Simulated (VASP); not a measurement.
Here is the system:

```xyz
20
Lattice="12.0137 0.0000 0.0000 0.0000 3.9143 0.0000 0.0000 0.0000 11.5729" Properties=species:S:1:pos:R:3 pbc="T T T"
Sb    10.2999     2.9357     5.3881
Sb     1.7138     0.9786     6.1848
Sb     7.7206     0.9786    11.1745
Sb     4.2931     2.9357     0.3983
Sb    11.6165     0.9786     2.0030
Sb     0.3972     2.9357     9.5699
Sb     6.4040     2.9357     7.7895
Sb     5.6097     0.9786     3.7834
S     10.5232     2.9357     0.7114
S      1.4905     0.9786    10.8615
S      7.4974     0.9786     6.4978
S      4.5163     2.9357     5.0751
S      0.5831     2.9357     4.3888
S     11.4306     0.9786     7.1841
S      5.4237     0.9786    10.1752
S      6.5900     2.9357     1.3977
S      3.6071     0.9786     2.1821
S      8.4066     2.9357     9.3908
S      2.3997     2.9357     7.9685
S      9.6140     0.9786     3.6044
```

All values below come from PBE GGA, VASP's PBE PAW potentials (set 64) (plane waves; VASP). Numerical set-up: LREAL = Auto, 300 eV cut-off, 1×3×1 Γ-centred mesh, Fermi-Dirac smearing of 0.050 eV, potentials Sb S.

Problem. Give the stress tensor in GPa (positive for a compressed cell).

Solution. 
```
-1.64   0.00   0.00
 0.00  -1.58   0.00
 0.00   0.00  -2.77
```
The pressure is its mean diagonal, -1.99 GPa.

The structure comes from a computed database's Sb2S3 entry, a phase known from measurement. The cell was not relaxed at this level. The k-mesh is coarse (spacing up to 0.54 per Å, 2π included), so the numbers may not be converged in it.
